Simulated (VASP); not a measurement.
All values below come from PBE GGA, VASP's PBE PAW potentials (set 64) (plane waves; VASP 6.6.1).

VASP ran on this input.

POSCAR:
```
ZnTe
1
    0.0000000000     3.0870065813     3.0870065813
    3.0870065813     0.0000000000     3.0870065813
    3.0870065813     3.0870065813     0.0000000000
Zn Te
1 1
Direct
  0.0000000000   0.0000000000   0.0000000000
  0.2500000000   0.2500000000   0.2500000000
```

**INCAR**
```
! general
SYSTEM  = ZnTe
PREC    = Accurate
ENCUT   = 400
LREAL   = .False.
LASPH   = .True.

! electronic loop
EDIFF   = 1E-6
NELM    = 100
ALGO    = Normal
LMAXMIX = 4

! smearing
ISMEAR  = 0
SIGMA   = 0.05

! functional
GGA     = PE

! ions
IBRION  = 2
NSW     = 60
ISIF    = 3
EDIFFG  = -0.01

! output
LWAVE   = .False.
LCHARG  = .False.
```

File KPOINTS:
```
Automatic mesh
0
Gamma
7 7 7
0 0 0
```

POTCAR, in this order: Zn Te (PBE.64 set). Program: vasp_std.

Unless said otherwise, spin-orbit coupling is left out, though it shifts the bands of the heavy elements here.

Question: Estimate the energy per atom (σ→0), band gap (on the k-mesh).

Answer: 
```json
{
  "energy per atom (σ→0)": "-2.592 eV/atom",
  "band gap (on the k-mesh)": "1.08 eV"
}
```

File OSZICAR:
```
...
   2 F= -.51845057E+01 E0= -.51845057E+01  d E =0.670350E-05
       N       E                     dE             d eps       ncg     rms          rms(c)
DAV:   1    -0.518471097707E+01   -0.20437E-03   -0.26082E-03   630   0.985E-01    0.100E-01
DAV:   2    -0.518454242156E+01    0.16856E-03   -0.69381E-04   615   0.652E-01    0.352E-02
DAV:   3    -0.518452193697E+01    0.20485E-04   -0.18319E-05   545   0.463E-02    0.176E-02
DAV:   4    -0.518451651123E+01    0.54257E-05   -0.52841E-06   585   0.204E-02    0.638E-03
DAV:   5    -0.518451622909E+01    0.28214E-06   -0.35399E-07   260   0.731E-03
   3 F= -.51845162E+01 E0= -.51845162E+01  d E =-.384240E-05
```

The compound is ZnTe in the zinc blende structure. This run relaxes it. Symmetry was kept, so distortions that lower it aren't found. The start is the result of an earlier pass.
